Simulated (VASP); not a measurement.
# Fe: nudged elastic band

Fe, defect, 15 atoms in the cell. PBE, nudged elastic band; PAW potentials Fe (PBE set).

Path: a Fe atom hops into a neighbouring Fe vacancy; Moving images: 1.

## Input

INCAR.step1:
```
SYSTEM = Fe
ALGO = Normal
EDIFF = 1E-6
EDIFFG = -0.02
ENCUT = 300
IBRION = 2
ISIF = 2
ISMEAR = 1
ISPIN = 2
KPAR = 8
LASPH = .TRUE.
LCHARG = .FALSE.
LMAXMIX = 4
LREAL = .FALSE.
LWAVE = .FALSE.
MAGMOM = 3 3 3 3 3 3 3 3 3 3 3 3 3 3 3
NELM = 100
NSW = 100
POTIM = 0.5
PREC = Normal
SIGMA = 0.1
```

INCAR.step3, as INCAR.step1 but for:
```
- EDIFFG = -0.02
- IBRION = 2
- ISIF = 2
- POTIM = 0.5
+ EDIFFG = -0.05
+ IBRION = 1
+ IMAGES = 1
+ POTIM = 0.3
+ SPRING = -5
```

KPOINTS:
```
k-points
0
Gamma
  4 4 4
```

00/POSCAR:
```
Fe
1.0
   -2.9968794198      3.8834793812      3.9302103246
    2.9968794198     -3.8834793812      3.9302103246
    2.9968794198      3.8834793812     -3.9302103246
Fe
15
Direct
    0.5000000000      0.5000000000      0.0000000000
    0.5000000000      0.0000000000      0.5000000000
    0.0000000000      0.5000000000      0.5000000000
    0.5107835357      0.2555078577      0.2552756781
    0.9997678204      0.7444921423      0.2552756781
    0.0002321796      0.2555078577      0.7447243219
    0.4892164643      0.7444921423      0.7447243219
    0.2441747237      0.4841621089      0.2399873852
    0.7558252763      0.9958126615      0.2399873852
    0.7558252763      0.5158378911      0.7600126148
    0.2441747237      0.0041873385      0.7600126148
    0.2433150046      0.2391238456      0.4824388502
    0.7566849954      0.7608761544      0.5175611498
    0.7566849954      0.2391238456      0.9958088411
    0.2433150046      0.7608761544      0.0041911589
```

01/POSCAR:
```
Fe
1.0
   -2.9968794198      3.8834793812      3.9302103246
    2.9968794198     -3.8834793812      3.9302103246
    2.9968794198      3.8834793812     -3.9302103246
Fe
15
Direct
    0.5048103728      0.5026931517      0.0075035245
    0.5052309403      0.0137125455      0.5189432473
    0.0112413146      0.5042402691      0.5154818221
    0.5126322116      0.2638278710      0.2743420467
    1.0105141749      0.7617098366      0.2743420474
    0.0114950860      0.2588472052      0.7584673784
    0.4996201740      0.7469722938      0.7584673806
    0.2561523893      0.5049568048      0.2589914329
    0.7540346273      1.0028390451      0.2589914336
    0.7670463269      0.5196941328      0.7748658069
    0.2551716749      0.0078194814      0.7748658091
    0.1333332891      0.1333334929      0.2666667820
    0.7618563408      0.7639733440      0.5258296848
    0.7614357736      0.2529542937      1.0143903057
    0.2554253040      0.7624262324      0.0178512979
```

02/POSCAR:
```
Fe
1.0
   -2.9968794198      3.8834793812      3.9302103246
    2.9968794198     -3.8834793812      3.9302103246
    2.9968794198      3.8834793812     -3.9302103246
Fe
15
Direct
    0.5099817645      0.5057901695      0.0157719341
    0.5099817645      0.0275431638      0.5375249283
    0.0233515688      0.5057901695      0.5291417383
    0.5108414032      0.2708542374      0.2933461675
    1.0224919301      0.7825047643      0.2933461675
    0.0224919301      0.2624790959      0.7733204991
    0.5108414032      0.7508285690      0.7733204991
    0.2668986471      0.5221742528      0.2780577277
    0.7558834748      1.0111590805      0.2780577277
    0.7774498585      0.5221742528      0.7886089390
    0.2664346862      0.0111590805      0.7886089390
    0.0233515688      0.0275431638      0.0508947326
    0.7666666667      0.7666666667      0.5333333333
    0.7666666667      0.2666666667      1.0333333333
    0.2666666667      0.7666666667      0.0333333333
```

POSCAR.step1:
```
Fe
1.0
   -2.9968794198      3.8834793812      3.9302103246
    2.9968794198     -3.8834793812      3.9302103246
    2.9968794198      3.8834793812     -3.9302103246
Fe
15
Direct
    0.5000000000      0.5000000000      0.0000000000
    0.5000000000      0.0000000000      0.5000000000
    0.0000000000      0.5000000000      0.5000000000
    0.5000000000      0.2500000000      0.2500000000
    0.0000000000      0.7500000000      0.2500000000
    0.0000000000      0.2500000000      0.7500000000
    0.5000000000      0.7500000000      0.7500000000
    0.2500000000      0.5000000000      0.2500000000
    0.7500000000      0.0000000000      0.2500000000
    0.7500000000      0.5000000000      0.7500000000
    0.2500000000      0.0000000000      0.7500000000
    0.2500000000      0.2500000000      0.5000000000
    0.7500000000      0.7500000000      0.5000000000
    0.7500000000      0.2500000000      0.0000000000
    0.2500000000      0.7500000000      0.0000000000
```

POSCAR.step2:
```
Fe
1.0
   -2.9968794198      3.8834793812      3.9302103246
    2.9968794198     -3.8834793812      3.9302103246
    2.9968794198      3.8834793812     -3.9302103246
Fe
15
Direct
    0.5000000000      0.5000000000      0.0000000000
    0.5000000000      0.0000000000      0.5000000000
    0.0000000000      0.5000000000      0.5000000000
    0.5000000000      0.2500000000      0.2500000000
    0.0000000000      0.7500000000      0.2500000000
    0.0000000000      0.2500000000      0.7500000000
    0.5000000000      0.7500000000      0.7500000000
    0.2500000000      0.5000000000      0.2500000000
    0.7500000000      0.0000000000      0.2500000000
    0.7500000000      0.5000000000      0.7500000000
    0.2500000000      0.0000000000      0.7500000000
    0.0000000000      0.0000000000      0.0000000000
    0.7500000000      0.7500000000      0.5000000000
    0.7500000000      0.2500000000      0.0000000000
    0.2500000000      0.7500000000      0.0000000000
```

Commands (each step's output is kept before the next begins):
```
cat potpaw_PBE.64/Fe/POTCAR > POTCAR
cp INCAR.step1 INCAR
cp POSCAR.step1 POSCAR
mpirun -np 8 vasp_std > vasp.out
cp POSCAR.step2 POSCAR
mpirun -np 8 vasp_std > vasp.out
# 00 and 02 hold the relaxed ends, the second shifted as a whole so that the mean position stays; the images between are interpolated (pair-distance (IDPP))
cp INCAR.step3 INCAR
mpirun -np 8 vasp_std > vasp.out
```

## Result

- Barrier (eV): 0.538
- Barrier of the reverse step (eV): 0.538
- Energy of the second end over the first (eV): 0.000
- Top of the path (share of its length): 0.50
- Length of the path (Å): 2.29
- Steps of the band: 7
- Ionic steps, all stages: 21
- Electronic steps, all stages: 288

Energy along the relaxed band:

| Image | Distance along the path (Å) | Energy above the first end (eV) | Slope along the path (eV/Å) | Largest force across the path (eV/Å) |
|---|---|---|---|---|
| 0 | 0.000 | 0.000 | relaxed end |  |
| 1 | 1.146 | 0.538 | 0.000 | 0.042 |
| 2 | 2.291 | -0.000 | relaxed end |  |

The cell is Fe (16 atoms) with one Fe atom missing.

The two ends have the same energy within 0.01 eV.

Limits: the cell holds 15 atoms, so the vacancy or interstitial meets its own images and the barrier isn't that of a lone defect; the middle image stays on the straight, symmetric line between the sites; a way around it wasn't tried; a single image in the middle can't show two humps with a dip between them, and says nothing of the springs.

VASP 6.6.1 took 752 s on 8 cores (Intel Xeon 6975P-C (Granite Rapids)), a shared host.
